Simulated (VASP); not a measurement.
VASP runs on GaN (space group F-43m) share one base input (PBE GGA, plane waves, VASP's PBE PAW potentials (set 64)) and change the settings named in each case.

**INCAR**
```
# general
SYSTEM  = GaN
PREC    = Accurate
ENCUT   = 400   # plane-wave cut-off (eV)
LREAL   = .FALSE.
LASPH   = .TRUE.

# electronic loop
EDIFF   = 1E-6
NELM    = 100   # most electronic steps
ALGO    = Normal
LMAXMIX = 4

# smearing
ISMEAR  = 0   # Gaussian
SIGMA   = 0.01   # width (eV)

# functional
GGA     = PE   # PBE

# ions
ISIF    = 2

# output
LWAVE   = .FALSE.
LCHARG  = .FALSE.
```

POSCAR:
```
GaN
1
    0.0000000000     2.2780630000     2.2780630000
    2.2780630000     0.0000000000     2.2780630000
    2.2780630000     2.2780630000     0.0000000000
Ga N
1 1
Direct
  0.0000000000   0.0000000000   0.0000000000
  0.7500000000   0.7500000000   0.7500000000
```

**KPOINTS**
```
K-points
0
gamma
  6 6 6
```

POTCAR, in this order: Ga_d N (PBE.64 set). Program: vasp_std.

The input is changed, and against the base run the pressure drops by 6.10 GPa; the band gap falls by 0.04 eV. What was changed between the two runs?
(A) GGA = PS
(B) KPOINTS 1×1×1 Γ-centred mesh
(C) GGA_COMPAT = .FALSE., LNONCOLLINEAR = .TRUE., LSORBIT = .TRUE., MAGMOM = 0.0 0.0 0.0 0.0 0.0 0.0, program vasp_ncl

A, GGA = PS

At this cut-off the stress carries a Pulay error, which pulls relaxed volumes low.

The structure comes from a computed database's GaN entry; how it stands against other phases isn't given here. The cell was not relaxed at this level, and it may have been scaled.
